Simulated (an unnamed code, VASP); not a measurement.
# GeSe (honeycomb GeSe monolayer) in two plane-wave programs, part 2 of 2

Wanted: the spread between two codes on one cell, functional and k mesh. Of the first pair: The structure shown is the start of the unnamed-code relaxation below; VASP solves that cell, so the two are compared at the walk's first step.

VASP 6.6.1 and the unnamed code.

So far: The starting structure; the unnamed code: relaxation, LDA; VASP: single point, LDA, start cell, pair 1.

### 3. VASP: single point, LDA, start cell, pair 1 (continued)

Level of this step: LDA; plane waves and PAW (Se, Ge_d) (VASP).

Numbers of over 12 decimals in the logs are rounded to 6 here.

From OUTCAR (step 3):

```text
ion  position               nearest neighbor table
   1  0.667  0.333  0.479-   2 2.57   2 2.57   2 2.57
   2  0.333  0.667  0.521-   1 2.57   1 2.57   1 2.57

  LATTYP: Found a hexagonal cell.
 ALAT       =     3.6700000000
 C/A-ratio  =     9.2506811989

 Subroutine GETGRP returns: Found  6 space group operations
 (whereof  6 operations were pure point group operations)

The static configuration has the point symmetry C_3v.

 Found     19 irreducible k-points:

   k-points           NKPTS =     19   k-points in BZ     NKDIM =     19   number of bands    NBANDS=     16

   dimension x,y,z NGX =    24 NGY =   24 NGZ =  224
   dimension x,y,z NGXF=    48 NGYF=   48 NGZF=  448

   ENCUT  =  410.0 eV  30.13 Ry    5.49 a.u.   6.06  6.06 56.05*2*pi/ulx,y,z

   NELECT =      20.0000    total number of electrons

 k-points in reciprocal lattice and weights: Automatic mesh
   0.00000000  0.00000000  0.00000000       0.007
   0.08333333  0.00000000  0.00000000       0.042
   0.16666667  0.00000000  0.00000000       0.042
   0.25000000  0.00000000  0.00000000       0.042
   0.33333333  0.00000000  0.00000000       0.042
   0.41666667  0.00000000  0.00000000       0.042
   0.50000000  0.00000000  0.00000000       0.021
   0.08333333  0.08333333  0.00000000       0.042
   0.16666667  0.08333333  0.00000000       0.083
[...]
0.33333333  0.25000000  0.00000000       0.083
   0.33333333  0.33333333  0.00000000       0.014

 dipolmoment           0.000000      0.000000     -0.032818 electrons x Angstroem

 average (electrostatic) potential at core
       1 -68.4879       2 -83.9955

 E-fermi :  -3.8659

 k-point     1 :       0.0000    0.0000    0.0000
  band No.  band energies     occupation
    ...
      6     -18.2491      2.00000
      7     -11.3252      2.00000
      8      -5.2106      2.00000
      9      -5.0038      2.00000
     10      -5.0038      2.00000
     11      -2.5898      0.00000
     12      -0.4081      0.00000
     13      -0.4081      0.00000
     14       0.5196      0.00000
     15       0.9132      0.00000
    ...

 k-point     2 :       0.0833    0.0000    0.0000
  band No.  band energies     occupation
    ...
      6     -18.1788      2.00000
      7     -11.3053      2.00000
      8      -5.7068      2.00000
      9      -5.1374      2.00000
     10      -5.0884      2.00000
     11      -2.1300      0.00000
     12      -0.6581      0.00000
     13      -0.2871      0.00000
     14       0.6397      0.00000
     15       1.0284      0.00000
    ...

 k-point     3 :       0.1667    0.0000    0.0000
  band No.  band energies     occupation
    ...
      6     -17.9747      2.00000
      7     -11.2800      2.00000
      8      -6.7491      2.00000
      9      -5.4596      2.00000
     10      -5.0152      2.00000
     11      -2.0656      0.00000
     12      -0.5724      0.00000
     13      -0.0468      0.00000
     14       0.9693      0.00000
     15       1.3173      0.00000
    ...

  Total       -1.3835242     -1.3835240     -0.7234984      0.0000000      0.0000000      0.0000000
  in kB       -5.5975094     -5.5975086     -2.9271544      0.0000000      0.0000000      0.0000000
  external PRESSURE =      -4.7073908 kB  Pullay stress =       0.0000000 kB

  energy-cutoff  :      410.00
  volume of cell :      396.01
      direct lattice vectors                 reciprocal lattice vectors
     3.670000000  0.000000000  0.000000000     0.272479564  0.157316161  0.000000000
    -1.835000000  3.178313000  0.000000000     0.000000000  0.314632322  0.000000000
     0.000000000  0.000000000 33.950000000     0.000000000  0.000000000  0.029455081

 POSITION                                       TOTAL-FORCE (eV/Angst)
 -----------------------------------------------------------------------------------
      1.83500      1.05944     16.25000        -0.000000      0.000000      0.458953
      0.00000      2.11888     17.70000         0.000000     -0.000000     -0.458953
 -----------------------------------------------------------------------------------
    total drift:                               -0.000000      0.000097     -0.000270

  FREE ENERGIE OF THE ION-ELECTRON SYSTEM (eV)
  ---------------------------------------------------
  free  energy   TOTEN  =        -9.4051796668 eV

  energy  without entropy=       -9.4051796667  energy(sigma->0) =       -9.40517967

 vacuum level on the upper side and lower side of the slab         0.849         1.358

 total charge
# of ion       s       p       d       tot
------------------------------------------
    1        1.486   2.281   0.032   3.800
    2        1.299   0.867  10.013  12.180
--------------------------------------------------
tot          2.786   3.148  10.046  15.980

[... 3 further parts left out ...]
```

### 4. Side by side

Known differences besides the potentials themselves: the two LDA forms differ slightly; the unnamed code cuts the interaction across the vacuum, VASP repeats the sheet with a dipole correction (LDIPOL); the data sets hold 30 valence electrons in the unnamed code (on its default PAW (the set named soft_2) files) and 20 in VASP; the cutoff is 420 eV in the unnamed code and 410 eV in VASP; VASP's log shows a relativistic correction to its local exchange, the unnamed code's none. Total energies have different zeros and are not compared.

Forces (eV/Å; atoms numbered as in POSCAR):

```
atom       unnamed x, y, z          VASP x, y, z
 Se1   0.000, 0.000, 0.506   0.000, 0.000, 0.459
 Ge2  0.000, 0.000, -0.506  0.000, 0.000, -0.459
```

The forces differ by 27 meV/Å r.m.s., which is 10.2 % of the r.m.s. force of 0.265 eV/Å (both taken over all components). Where the cell holds vacuum, a pressure given here is an average over it and none of the material.

### 5. The unnamed code: relaxation, LDA

This run makes the geometry at which the two programs are then compared.

The structure compared here is the end of the unnamed-code relaxation.

This is the run of step 2 again, met here at its other cell.

### 6. VASP: single point, LDA, relaxed cell, pair 2

The same cell, functional (in two slightly different forms), mesh and smearing now go to VASP, with its own data sets.

INCAR reads:

```
SYSTEM = GeSe
PREC = Accurate
ENCUT = 410
EDIFF = 1E-06
NELM = 120
ISMEAR = -1
SIGMA = 0.05
LREAL = .FALSE.
ALGO = Normal
GGA = CA
NBANDS = 16
LORBIT = 11
LWAVE = .FALSE.
LCHARG = .FALSE.
ISIF = 2
LDIPOL = .TRUE.
IDIPOL = 3
DIPOL = 0.5 0.5 0.5
LVHAR = .TRUE.
LASPH = .TRUE.
GGA_COMPAT = .FALSE.
EFERMI = MIDGAP
NELMDL = -8
```

POSCAR reads:

```
GeSe
1.0
    3.5464411006      0.0000000000      0.0000000000
   -1.7732205503      3.0713080862      0.0000000000
    0.0000000000      0.0000000000     33.9500000013
Se Ge
1 1
Direct
    0.6666666667      0.3333333333      0.4787749084
    0.3333333333      0.6666666667      0.5212250916
```

KPOINTS reads:

```
Automatic mesh
0
Gamma
12 12 1
0 0 0
```

The projector-augmented-wave data sets are Se and Ge_d (LDA family, release 64).

Started as:

```sh
mpirun -np 1 vasp_std
```

The program printed:

```text
[... set-up lines as in an earlier step ...]
 entering main loop
       N       E                     dE             d eps       ncg     rms          rms(c)
DAV:   1     0.110087092056E+03    0.11009E+03   -0.79647E+03   728   0.860E+02
DAV:   2     0.437344185447E+01   -0.10571E+03   -0.10121E+03   776   0.196E+02
DAV:   3    -0.908560653583E+01   -0.13459E+02   -0.13413E+02   824   0.821E+01
DAV:   4    -0.955559706843E+01   -0.46999E+00   -0.46987E+00   712   0.211E+01
[...]
DAV:  22    -0.945163338405E+01   -0.43558E-05   -0.12292E-07   592   0.111E-03    0.220E-04
DAV:  23    -0.945163465637E+01   -0.12723E-05   -0.25484E-08   592   0.581E-04    0.182E-04
DAV:  24    -0.945163526991E+01   -0.61354E-06   -0.11073E-08   560   0.387E-04
   1 F= -.94516353E+01 E0= -.94516353E+01  d E =-.884755E-10
```

From OUTCAR (step 6):

```text
  Total       -0.0040127     -0.0040127      0.0263263      0.0000000      0.0000000      0.0000000
  in kB       -0.0173855     -0.0173855      0.1140630      0.0000000      0.0000000      0.0000000
  external PRESSURE =       0.0264307 kB  Pullay stress =       0.0000000 kB

 POSITION                                       TOTAL-FORCE (eV/Angst)
 -----------------------------------------------------------------------------------
      1.77322      1.02377     16.25441        -0.000000     -0.000000     -0.059369
     -0.00000      2.04754     17.69559         0.000000      0.000000      0.059369
 -----------------------------------------------------------------------------------
    total drift:                               -0.000000      0.000000      0.000425

  FREE ENERGIE OF THE ION-ELECTRON SYSTEM (eV)
  ---------------------------------------------------
  free  energy   TOTEN  =        -9.4516352699 eV

  energy  without entropy=       -9.4516352698  energy(sigma->0) =       -9.45163527

[... 1 part as in an earlier step ...]

[... 2 further parts left out ...]
[key lines of the parts left out:]
E-fermi :  -3.7453
```

### 7. Side by side

What differs besides the data sets and the points named for the pairs above, as far as they apply: the data sets hold 30 valence electrons in the unnamed code (on its default PAW (the set named soft_2) files) and 20 in VASP. Total energies have different zeros and are not compared.

Compared:

```
              quantity  unnamed  VASP  difference
gap on the k mesh (eV)   2.130  2.134      -0.003
```

Forces (eV/Å; atoms numbered as in POSCAR):

```
atom       unnamed x, y, z          VASP x, y, z
 Se1  0.000, 0.000, -0.001  0.000, 0.000, -0.059
 Ge2   0.000, 0.000, 0.001   0.000, 0.000, 0.059
```

The forces differ by 34 meV/Å r.m.s., where the r.m.s. force is 0.000 eV/Å in the unnamed code and 0.034 eV/Å in VASP: the atoms lie near their places of rest in the unnamed code, so a percentage would say little (all taken over all components). A gap on the mesh is an upper bound, since the band edges may lie between its points. Where the cell holds vacuum, a pressure given here is an average over it and none of the material.

### 8. Summary of results

```
r.m.s. force difference (single point, LDA, start cell, pair 1)   : 10 % of the r.m.s. force
r.m.s. force difference (single point, LDA, relaxed cell, pair 2) : 34 meV/Å
```

In words: The r.m.s. force difference is 10 % of the r.m.s. force (single point, LDA, start cell, pair 1), beyond the 3 % picked in this series as the mark of a large difference. The data sets hold unlike numbers of valence electrons (30 in the unnamed code and 20 in VASP), so part of the differences may come from the potentials. What causes the difference of the single point, LDA, start cell, pair 1 pair stays open here. What causes the difference of the single point, LDA, relaxed cell, pair 2 pair stays open here. How closely two codes agree says nothing of how well the functional describes the real material.

[Lines on the potential files, build, host, timing and source positions are cut from VASP's logs without a mark.]

[Logs are printed without paths, hosts, clocks, repeated set-up lines and the standing remarks that a program may print on its own settings, such as how far it seeks lower states.]

[Hosts, paths, dates, database ids (printed as entryN), source tags and the programs' standing remarks are cut or masked in the printed files.]

[VASP runs that did not converge can be left out without a line of their own.]
